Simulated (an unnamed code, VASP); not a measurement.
## C: VASP beside the unnamed code

Aim: how closely do two programs agree when they are given the same cell, functional and k mesh? The cell is taken from a series of runs on this material, whose earlier steps may have relaxed, scaled, displaced or heated it; both programs get it as it stands.

Program: the unnamed code. Level of theory: plane waves, with VASP 6.6.1 beside it; HSE06. Results are calculated unless marked as measured.

## Step 1: Starting point

Symmetry: Fd-3m, No. 227, cubic system. Conventional cell: a = 3.567 Å, b = 3.567 Å, c = 3.567 Å, α = 90.00°, β = 90.00°, γ = 90.00°. C has 4 C at 1.54 Å nearest.

As a file:

```cif
data_structure
_symmetry_space_group_name_H-M 'P 1'
_symmetry_Int_Tables_number 1
_cell_length_a 2.5222
_cell_length_b 2.5222
_cell_length_c 3.5670
_cell_angle_alpha 90.000
_cell_angle_beta 90.000
_cell_angle_gamma 90.000
_cell_volume 22.69
loop_
_atom_site_label
_atom_site_type_symbol
_atom_site_fract_x
_atom_site_fract_y
_atom_site_fract_z
_atom_site_occupancy
C1 C 0.50000 0.50000 0.00000 1
C2 C 0.50000 0.00000 0.25000 1
C3 C 0.00000 0.00000 0.50000 1
C4 C 0.00000 0.50000 0.75000 1
```

## Step 2: unnamed code: single point, HSE06

The unnamed code runs on its default PAW (the set named soft_2) files.

A single point takes one fixed geometry, so differences don't come from the geometry; what else differs is listed under the comparison.

input.yaml reads:

```yaml
crystal:
  lattice:
    - [2.5222498885, 0.0, 0.0]
    - [0.0, 2.5222498885, 0.0]
    - [0.0, 0.0, 3.567]
  atoms:
    - { symbol: C, position: [0.5, 0.5, 0.0] }
    - { symbol: C, position: [0.5, 0.0, 0.2499999994] }
    - { symbol: C, position: [0.0, 0.0, 0.5000000002] }
    - { symbol: C, position: [0.0, 0.5, 0.7499999996] }
hamiltonian:
  xc: hse06
  pseudopotentials: { kind: paw, frozen_core: stored }
kpoints:
  mp_grid: { grid: [8, 8, 6] }
scf:
  occupations: { method: fixed }
  convergence: { dr2_threshold: 1.0e-09 }
output:
  eigenvalues: true
checkpoint:
  write: hse06.b.run
  compress: false
  write_wavefunctions: false
```

The run is started by

```sh
$ dft run input.yaml --threads 2 --pin off --max-ram 4096MiB --backend cpu --events-out ev --progress --plain --runs-dir out
```

Numbers of over 12 decimals in the logs are rounded to 6 here.

Log:

```text
Engine: dft, x86_64-unknown-linux-gnu
Pseudopotentials: kind: paw
Pseudopotential: C, paw, valence charge 4, recommended cutoff 420 eV (normal), C.paw
Functional definition: HSE06
  parameter a = 0.25
  parameter omega = 0.11/bohr
  exchange = pbe_x - a*pbe_x_sr(omega) + a*exact_x_sr(omega)
  correlation = pbe_c
davidson cushion auto → on  (no smearing: the cushion is to keep the highest requested band from converging to the state above it; pin scf.eigensolver.cushion to override)
Crystal: 4 atoms, lattice volume = 22.692 Å³
Basis set: ecut = 420 eV, 451 PW (Γ)
Bands: 12, of which v1, the nominal top of the filled ones, is band 8 counted from 1 (7 counted from 0)
Symmetry: 32 space group operations
Space group: Fd-3m (ITA 227), of the structure as read, at distance tolerance 2.8e-5 Å
k-points: 60 of 384
Non-local potential: C, projectors of the file, l = 0: 2, l = 1: 2, l = 2: 1
PAW form: soft (Blöchl's): semilocal exchange-correlation on the pseudo side does not see the compensation charge
PAW frozen core: C, as the file was generated: the input asks for it (`frozen_core: stored`)
PAW one-centre angular grid: C, 110 points (default); XC on 64 Gauss nodes
Initial density: superposition of atomic densities (neutral atoms: chi_scale 0, normalization atom), corrected by the library's trained network
Initial wavefunctions: pseudopotential atomic-orbital guess
Functional: x = pbe(κ = 0.804, μ = 0.219515), c = pbe(β = 0.066725), warm-up for x = pbe(κ = 0.804, μ = 0.219515) + 0.25 (exact − pbe) at short range (hse, ω = 0.207870 Å⁻¹), c = pbe(β = 0.066725); HSE06 as pw.x's `hse` composes it (authors' and Libxc's form: `xc: wpbeh`)
SCF iter   1: F=—  HF=-1003.230055 eV  |F-HF|=—  |Δ(HF+E_count)|=         —  Δρ=1.81e-3  dr2=2.20e-4  ethr=1.77e-3  ⟨swp⟩=2.2  Hψ=5291  notcnv=0
preconditioner: auto → none  [insulator: Δε(μ)=4.148 eV  Ē_g=17.153 eV  n_scr=6 (ndim 8)  ℏωp=31.2 eV  f_vac=0.000]
SCF iter   2: F=-1003.230425 eV  HF=-1003.230321 eV  |F-HF|=1.04e-4  |Δ(HF+E_count)|=   2.66e-4  Δρ=8.57e-4  dr2=3.65e-5  ethr=1.38e-6  ⟨swp⟩=3.6  Hψ=1989  notcnv=0  defer=11
SCF 1 stopped early in 2 iterations: F = -1003.230425 eV  dr2 = 3.65e-5
  greatest PAW one-centre occupation: 0.644 electrons in one spin orbital (limit 2), on the C atom at site 3 (counted from 0), in its partial waves of l = 0
Initial density: handed on by an earlier stage of this run
Initial wavefunctions: those handed on with the density
Functional: x = pbe(κ = 0.804, μ = 0.219515) + 0.25 (exact − pbe) at short range (hse, ω = 0.207870 Å⁻¹), c = pbe(β = 0.066725); HSE06 as pw.x's `hse` composes it (authors' and Libxc's form: `xc: wpbeh`)
Exchange kernel: α = 0.2500, screened, ω = 0.2079 Å⁻¹, Wigner–Seitz truncation, v(0) = 1045.7219 eV·Å³, q-mesh 8×8×6, nearest image of the exchange supercell L = 20.18 Å, pair-density grid 18×18×24, without the augmentation charges, whose exchange is taken in its separable form by FFT convolution over the k-point mesh (the finest that the files' search goes to), smooth part of the exact exchange by density-matrix convolution
Frozen-core exchange: fock
SCF iter   1: F=—  HF=-1003.524015 eV  |F-HF|=—  |Δ(HF+E_count)|=         —  Δρ=9.93e-3  dr2=9.27e-3  ethr=2.28e-6  ⟨swp⟩=6.6  Hψ=3797  notcnv=0
preconditioner: auto → none  [insulator: Δε(μ)=5.226 eV  Ē_g=19.481 eV  n_scr=6 (ndim 8)  ℏωp=31.2 eV  f_vac=0.000]
SCF iter   2: F=—  HF=-1003.520394 eV  |F-HF|=—  |Δ(HF+E_count)|=   3.62e-3  Δρ=4.21e-3  dr2=1.50e-3  ethr=2.28e-6  ⟨swp⟩=3.8  Hψ=2540  notcnv=0
SCF iter   3: F=—  HF=-1003.523678 eV  |F-HF|=—  |Δ(HF+E_count)|=   3.28e-3  Δρ=9.02e-4  dr2=5.43e-5  ethr=2.28e-6  ⟨swp⟩=3.6  Hψ=2416  notcnv=0
iter 4 solved again at ethr=1.12e-8 eV; its pass at ethr=3.16e-7 eV (dr2=1.78e-6 eV) is discarded
SCF iter   4: F=—  HF=-1003.523658 eV  |F-HF|=—  |Δ(HF+E_count)|=   1.96e-5  Δρ=1.61e-4  dr2=5.19e-6  ethr=1.12e-8  ⟨swp⟩=2.8  Hψ=3477  notcnv=0
SCF iter   5: F=-1003.523700 eV  HF=-1003.523700 eV  |F-HF|=6.01e-7  |Δ(HF+E_count)|=   4.19e-5  Δρ=8.73e-5  dr2=1.08e-6  ethr=1.10e-8  ⟨swp⟩=3.9  Hψ=2492  notcnv=0  defer=2
SCF 2 stopped early in 5 iterations: F = -1003.523700 eV  dr2 = 1.08e-6
  greatest PAW one-centre occupation: 0.647 electrons in one spin orbital (limit 2), on the C atom at site 3 (counted from 0), in its partial waves of l = 0
hybrid outer 1: dexx = +4.377e-3 eV, tail = 2.01e-5 eV
Exchange kernel: α = 0.2500, screened, ω = 0.2079 Å⁻¹, Wigner–Seitz truncation, v(0) = 1045.7219 eV·Å³, q-mesh 8×8×6, nearest image of the exchange supercell L = 20.18 Å, pair-density grid 18×18×24, without the augmentation charges, whose exchange is taken in its separable form by FFT convolution over the k-point mesh (the finest that the files' search goes to), smooth part of the exact exchange by density-matrix convolution
Frozen-core exchange: fock
SCF iter   1: F=—  HF=-1003.523768 eV  |F-HF|=—  |Δ(HF+E_count)|=         —  Δρ=7.54e-5  dr2=6.70e-7  ethr=6.30e-7  ⟨swp⟩=3.0  Hψ=1926  notcnv=0
preconditioner: auto → none  [insulator: Δε(μ)=5.287 eV  Ē_g=19.494 eV  n_scr=6 (ndim 8)  ℏωp=31.2 eV  f_vac=0.000]
iter 2 solved again at ethr=5.16e-11 eV; its pass at ethr=3.25e-9 eV (dr2=8.26e-9 eV) is discarded
SCF iter   2: F=—  HF=-1003.523768 eV  |F-HF|=—  |Δ(HF+E_count)|=   1.32e-7  Δρ=1.58e-5  dr2=2.87e-8  ethr=5.16e-11  ⟨swp⟩=2.6  Hψ=4069  notcnv=0
SCF iter   3: F=—  HF=-1003.523768 eV  |F-HF|=—  |Δ(HF+E_count)|=   2.02e-7  Δρ=8.81e-6  dr2=1.03e-8  ethr=5.13e-11  ⟨swp⟩=4.0  Hψ=2573  notcnv=0  defer=4
SCF iter   4: F=-1003.523768 eV  HF=-1003.523768 eV  |F-HF|=2.27e-12  |Δ(HF+E_count)|=   5.13e-9  Δρ=5.28e-7  dr2=2.48e-10  ethr=5.13e-11  ⟨swp⟩=3.0  Hψ=2342  notcnv=0
SCF 3 converged in 4 iterations: F = -1003.523768 eV  dr2 = 2.48e-10
hybrid outer 2: dexx = +3.293e-7 eV, tail = 8.46e-9 eV, Δε = 3.04e-3 eV (about 6.43e-5 eV left of the loop's levels)
the search or the solves at the SCF's close seem to have found levels that the self-consistency loop had missed (the run counts 1). By its estimate they hold under 1e-12 electrons; where the run keeps them, the occupations were computed again with them
hybrid SCF converged: 2 outer / 9 inner (+2 warm-up), last move |dexx| = 3.29e-7 eV, tail = 8.46e-9 eV
Stability not checked: this state was not tested for a lower state beside it, because the functional holds exact exchange (a hybrid, or Hartree-Fock), whose exchange loop this test does not read (fock_operator; see scf.lower_state_search)
Free energy (F): -1003.523768 eV
Frozen-core exchange: fock
Harris-Foulkes:  -1003.523768 eV  (|F-HF|=2.27e-12)
Internal energy: -1003.523768 eV  (E = F + TS)
E sigma→0 (E₀):  -1003.523768 eV
Fermi energy:    12.689290 eV
--- Per-component energies (eV) ---
  E_band       = 45.563701
  E_kinetic    = 368.020364
  E_local      = -241.445736  (includes V_loc(G=0)·N_el)
  E_nonlocal   = 104.469182
  E_hartree    = 52.940733
  E_xc         = -157.831147
  E_vxc        = -193.928216  (∫ρ·V_xc dr)
  E_exx        = -36.593216  (= α·E_x^exact, valence–valence)
  E_paw        = -397.211982  (= ΣΔE_a)
  E_vpaw       = -24.246727  (= ΣTr[D̂ρ^β])
  E_aug_tail   = 0.000034  (compensation charges beyond the density's cutoff)
  E_ewald      = -695.872001
  E_smearing   = -0.000000  (= −TS)
  E_closure    = -0.000000  (closes the sum)
  Σ components = -1003.523768   (vs F -1003.523768, Δ=-1.14e-13)
--- Band table (eV; the first three rows and the last of 60) ---
  k-point 0: bands = [... 4 lower, 5.8156, 12.6889, 12.6889, 12.6893, 18.6064, 18.6064, 19.6654, 19.6654]
  k-point 1: bands = [... 4 lower, 6.0904, 11.7289, 11.7289, 12.0062, 18.0544, 19.4394, 19.7921, 20.8618]
  k-point 2: bands = [... 4 lower, 6.9040, 9.9228, 9.9228, 10.2004, 18.0115, 18.9047, 21.7255, 23.3593]
  k-point 59: bands = [... 4 lower, 3.6565, 3.6565, 3.6565, 3.6565, 24.8474, 24.8474, 24.8474, 24.8474]
```

The job ended after 7.5 s (2 threads of Intel Xeon Platinum 8559C (Emerald Rapids), shared host; peak memory 1 GiB).

## Step 3: VASP: single point, HSE06

The same cell, functional and mesh now go to VASP, with its own data sets.

Lines of VASP's logs that name or quote its potential files are left out.

The run reads the wave functions of an earlier VASP run, which isn't shown here.

INCAR reads:

```
SYSTEM = C
PREC = Accurate
ENCUT = 520
EDIFF = 1E-06
NELM = 100
ISMEAR = 0
SIGMA = 0.01
LREAL = .FALSE.
ALGO = Normal
LHFCALC = .TRUE.
AEXX = 0.25
GGA = PE
HFSCREEN = 0.208
LASPH = .TRUE.
NBANDS = 14
PRECFOCK = Fast
LORBIT = 11
LWAVE = .FALSE.
LCHARG = .FALSE.
KPAR = 8
ISIF = 2
```

POSCAR reads:

```
C
1.0
    2.5222498885      0.0000000000      0.0000000000
    0.0000000000      2.5222498885      0.0000000000
    0.0000000000      0.0000000000      3.5670000000
C
4
Direct
    0.5000000000      0.5000000000      0.0000000000
    0.5000000000      0.0000000000      0.2499999994
    0.0000000000      0.0000000000      0.5000000002
    0.0000000000      0.5000000000      0.7499999996
```

KPOINTS reads:

```
Automatic mesh
0
Gamma
8 8 6
0 0 0
```

Potentials, in the order of the species: C (PBE family, release 64).

The run is started by

```sh
$ mpirun -np 8 vasp_std
```

Log:

```text
[banner, memory and clock lines left out]
running    8 mpi-ranks, on    1 nodes
 distrk:  each k-point on    1 cores,    8 groups
 distr:  one band on    1 cores,    1 groups

 POSCAR found type information on POSCAR C
 POSCAR found :  1 types and       4 ions
|                                                                             |
|           W    W    AA    RRRRR   N    N  II  N    N   GGGG   !!!           |
|           W    W   A  A   R    R  NN   N  II  NN   N  G    G  !!!           |
|           W    W  A    A  R    R  N N  N  II  N N  N  G       !!!           |
|           W WW W  AAAAAA  RRRRR   N  N N  II  N  N N  G  GGG   !            |
|           WW  WW  A    A  R   R   N   NN  II  N   NN  G    G                |
|           W    W  A    A  R    R  N    N  II  N    N   GGGG   !!!           |
|                                                                             |
|     For optimal performance we recommend to set                             |
|       NCORE = 2 up to number-of-cores-per-socket                            |
|     NCORE specifies how many cores store one orbital (NPAR=cpu/NCORE).      |
|     This setting can greatly improve the performance of VASP for DFT.       |
|     The default, NCORE=1 might be grossly inefficient on modern             |
|     multi-core architectures or massively parallel machines. Do your        |
|     Unfortunately you need to use the default for GW and RPA                |
|     calculations (for HF NCORE is supported but not extensively tested      |
|     yet).                                                                   |
|                                                                             |

 LDA part: xc-table for (Slater+PW92), standard interpolation
 found WAVECAR, reading the header
 POSCAR, INCAR and KPOINTS ok, starting setup
 FFT: planning ... GRIDC
 FFT: planning ... GRID_SOFT
 FFT: planning ... GRID
 reading WAVECAR
 the WAVECAR file was read successfully
 initial charge from wavefunction
 entering main loop
       N       E                     dE             d eps       ncg     rms          rms(c)
DAV:   1    -0.420971208696E+02   -0.42097E+02   -0.50751E-01  1854   0.593E+00    0.101E+00
DAV:   2    -0.420985868167E+02   -0.14659E-02   -0.71664E-03  2022   0.687E-01    0.632E-01
DAV:   3    -0.420973943876E+02    0.11924E-02   -0.62382E-04  1998   0.213E-01    0.345E-01
DAV:   4    -0.420970583346E+02    0.33605E-03   -0.24576E-04  1956   0.133E-01    0.183E-01
DAV:   5    -0.420969687619E+02    0.89573E-04   -0.64019E-05  1980   0.691E-02    0.975E-02
DAV:   6    -0.420969441164E+02    0.24645E-04   -0.15252E-05  2010   0.344E-02    0.526E-02
DAV:   7    -0.420969367976E+02    0.73188E-05   -0.37999E-06  1986   0.176E-02    0.282E-02
DAV:   8    -0.420969347839E+02    0.20137E-05   -0.81072E-07  1200   0.849E-03    0.161E-02
DAV:   9    -0.420969341197E+02    0.66421E-06   -0.34342E-07  1068   0.607E-03
   1 F= -.42096934E+02 E0= -.42096934E+02  d E =-.904344E-28
```

Parts of OUTCAR (step 3):

```text
ion  position               nearest neighbor table
   1  0.500  0.500  0.000-   2 1.54   2 1.54   4 1.54   4 1.54
   2  0.500  0.000  0.250-   1 1.54   1 1.54   3 1.54   3 1.54
   3  0.000  0.000  0.500-   4 1.54   4 1.54   2 1.54   2 1.54
   4  0.000  0.500  0.750-   3 1.54   3 1.54   1 1.54   1 1.54

  LATTYP: Found a simple tetragonal cell.
 ALAT       =     2.5222498885
 C/A-ratio  =     1.4142135624

 Subroutine GETGRP returns: Found 16 space group operations
 (whereof  8 operations were pure point group operations)

The static configuration has the point symmetry D_2d.
 The point group associated with its full space group is D_4h.

 Found     60 irreducible k-points:

   k-points           NKPTS =     60   k-points in BZ     NKDIM =    384   number of bands    NBANDS=     14

   dimension x,y,z NGX =    20 NGY =   20 NGZ =   28
   dimension x,y,z NGXF=    40 NGYF=   40 NGZF=   56

   ENCUT  =  520.0 eV  38.22 Ry    6.18 a.u.   4.69  4.69  6.63*2*pi/ulx,y,z

   NELECT =      16.0000    total number of electrons

 k-points in reciprocal lattice and weights: Automatic mesh
   0.00000000  0.00000000  0.00000000       0.003
   0.12500000  0.00000000  0.00000000       0.010
   0.25000000  0.00000000  0.00000000       0.010
   0.37500000  0.00000000  0.00000000       0.010
   0.50000000  0.00000000  0.00000000       0.005
   0.12500000  0.12500000  0.00000000       0.010
   0.25000000  0.12500000  0.00000000       0.021
   0.37500000  0.12500000  0.00000000       0.021
   0.50000000  0.12500000  0.00000000       0.010
[...]
0.50000000  0.37500000  0.50000000       0.010
   0.50000000  0.50000000  0.50000000       0.003

  exchange ACFDT corr.  =         0.00000000  see jH, gK, PRB 81, 115126

 average (electrostatic) potential at core
       1 -41.6561       2 -41.6561       3 -41.6561       4 -41.6561

 E-fermi :   9.1839

 k-point     1 :       0.0000    0.0000    0.0000
  band No.  band energies     occupation
    ...
      4       2.2404      2.00000
      5       2.2404      2.00000
      6       9.1099      2.00000
      7       9.1099      2.00000
      8       9.1103      2.00000
      9      15.0164      0.00000
     10      15.0164      0.00000
     11      16.0788      0.00000
     12      16.0788      0.00000
     13      16.0794      0.00000
    ...

 k-point     2 :       0.1250    0.0000    0.0000
  band No.  band energies     occupation
    ...
      4       0.8827      2.00000
      5       2.5013      2.00000
      6       7.5754      2.00000
      7       7.9828      2.00000
      8       8.9124      2.00000
      9      15.2664      0.00000
     10      16.4029      0.00000
     11      16.9062      0.00000
     12      17.0641      0.00000
     13      17.2589      0.00000
    ...

 k-point     3 :       0.2500    0.0000    0.0000
  band No.  band energies     occupation
    ...
      4      -1.0043      2.00000
      5       3.2574      2.00000
      6       4.7454      2.00000
      7       5.6191      2.00000
      8       8.2819      2.00000
      9      16.0001      0.00000
     10      17.3583      0.00000
     11      18.6410      0.00000
     12      18.8495      0.00000
     13      21.4807      0.00000
    ...

  Total       -1.0484151     -1.0484151     -1.0514190      0.0000000      0.0000000      0.0000000
  in kB      -74.0226286    -74.0226286    -74.2347193      0.0000000      0.0000000      0.0000000
  external PRESSURE =     -74.0933255 kB  Pullay stress =       0.0000000 kB

  energy-cutoff  :      520.00
  volume of cell :       22.69
      direct lattice vectors                 reciprocal lattice vectors
     2.522249889  0.000000000  0.000000000     0.396471422  0.000000000  0.000000000
     0.000000000  2.522249889  0.000000000     0.000000000  0.396471422  0.000000000
     0.000000000  0.000000000  3.567000000     0.000000000  0.000000000  0.280347631

 POSITION                                       TOTAL-FORCE (eV/Angst)
 -----------------------------------------------------------------------------------
      1.26112      1.26112      0.00000         0.000000     -0.000000      0.000000
      1.26112      0.00000      0.89175         0.000000     -0.000000      0.000000
      0.00000      0.00000      1.78350        -0.000000      0.000000      0.000000
      0.00000      1.26112      2.67525        -0.000000     -0.000000      0.000000
 -----------------------------------------------------------------------------------
    total drift:                                0.000000      0.000000      0.000001

  FREE ENERGIE OF THE ION-ELECTRON SYSTEM (eV)
  ---------------------------------------------------
  free  energy   TOTEN  =       -42.0969341197 eV

  energy  without entropy=      -42.0969341197  energy(sigma->0) =      -42.09693412

 total charge
# of ion       s       p       d       tot
------------------------------------------
    1        0.834   1.741   0.000   2.575
    2        0.834   1.741   0.000   2.575
    3        0.834   1.741   0.000   2.575
    4        0.834   1.741   0.000   2.575
--------------------------------------------------
tot          3.336   6.966   0.000  10.301

[... 3 further parts left out ...]
```

The run ends at a pressure of -7.41 GPa.

## Step 4: Differences

Known differences besides the potentials themselves: exact exchange at q = 0 is treated differently, which shows on coarse meshes; fixed occupations in the unnamed code, narrow Gaussian smearing in VASP; the cutoff is 420 eV in the unnamed code and 520 eV in VASP; VASP takes a coarser grid for exact exchange (PRECFOCK = Fast). Total energies have different zeros and are not compared.

Compared:

| quantity | unnamed code | VASP | difference |
| --- | --- | --- | --- |
| gap on the k mesh (eV) | 5.287 | 5.277 | +0.011 |

A gap on the mesh is an upper bound, since the band edges may lie between its points.

## Step 5: Outcome

```json
{
  "difference in gap on the k mesh (single point, HSE06)": "0.011 eV"
}
```

In words: The difference in gap on the k mesh is 0.011 eV (single point, HSE06), within the 0.08 eV picked in this series as the mark of a large difference. Such differences can come from data sets, numerical settings and the points named under the comparisons, not from the functional's error against experiment.

[Lines on the potential files, build, host, timing and source positions are cut from VASP's logs without a mark.]

[Logs are printed without paths, hosts, clocks, repeated set-up lines and the standing remarks that a program may print on its own settings, such as how far it seeks lower states.]

[Hosts, paths, dates, database ids (printed as entryN), source tags and the programs' standing remarks are cut or masked in the printed files.]

[VASP runs that did not converge can be left out without a line of their own.]
